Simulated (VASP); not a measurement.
Calculation: LDA (Ceperley-Alder, Perdew-Zunger), VASP's LDA PAW potentials (set 64) (plane waves; VASP).

Input for VASP

**KPOINTS**
```
K-points
0
gamma
 12 12 9
0 0 0
```

### INCAR
```
SYSTEM = ZrB2
PREC = Accurate
ENCUT = 620
EDIFF = 1E-6
NELM = 100
ALGO = Normal
LREAL = .FALSE.
LASPH = .TRUE.
ISMEAR = 1
SIGMA = 0.1
LMAXMIX = 4
LWAVE = .FALSE.
LCHARG = .FALSE.
IBRION = 2
ISIF = 3
NSW = 40
EDIFFG = -0.02
PSTRESS = 450
```

### POSCAR
```
ZrB2
1
    1.5006369823    -2.5991800635     0.0000000000
    1.5006369823     2.5991800635    -0.0000000000
    0.0000000000    -0.0000000000     3.3338579340
Zr B
1 2
Direct
  1.0000000000   1.0000000000   1.0000000000
  0.3333330000   0.6666670000   0.5000000000
  0.6666670000   0.3333330000   0.5000000000
```

POTCAR, in this order: Zr_sv B (LDA.64 set). Program: vasp_std.

**Question.** Predict the energy per atom (σ→0) and band gap (on the k-mesh).

**Answer.** 
| Item | Value |
|---|---|
| energy per atom (σ→0) | -9.006 eV/atom |
| band gap (on the k-mesh) | none (metal, semimetal or under 0.01 eV) |

**OSZICAR**
```
...
DAV:   7    -0.270213287115E+02    0.66798E-01   -0.10412E+00  3649   0.716E+00    0.443E+00
DAV:   8    -0.270237284042E+02   -0.23997E-02   -0.16531E-01  2949   0.414E+00    0.716E-01
DAV:   9    -0.270186000542E+02    0.51283E-02   -0.26212E-02  2946   0.153E+00    0.154E-01
DAV:  10    -0.270184427012E+02    0.15735E-03   -0.99999E-04  2936   0.301E-01    0.495E-02
DAV:  11    -0.270184421206E+02    0.58066E-06   -0.29982E-05  3203   0.585E-02    0.254E-02
DAV:  12    -0.270184383024E+02    0.38182E-05   -0.86394E-06  3187   0.324E-02    0.294E-03
DAV:  13    -0.270184381421E+02    0.16032E-06   -0.96764E-07  1520   0.930E-03
   1 F= -.19713929E+02 E0= -.19713926E+02  d E =-.197139E+02
```

The compound is ZrB2 in the AlB2 type structure. It was relaxed first under an external pressure of 45 GPa. With PSTRESS set, F and E0 in the last line of the OSZICAR include the pressure–volume term, which the energy per atom leaves out.
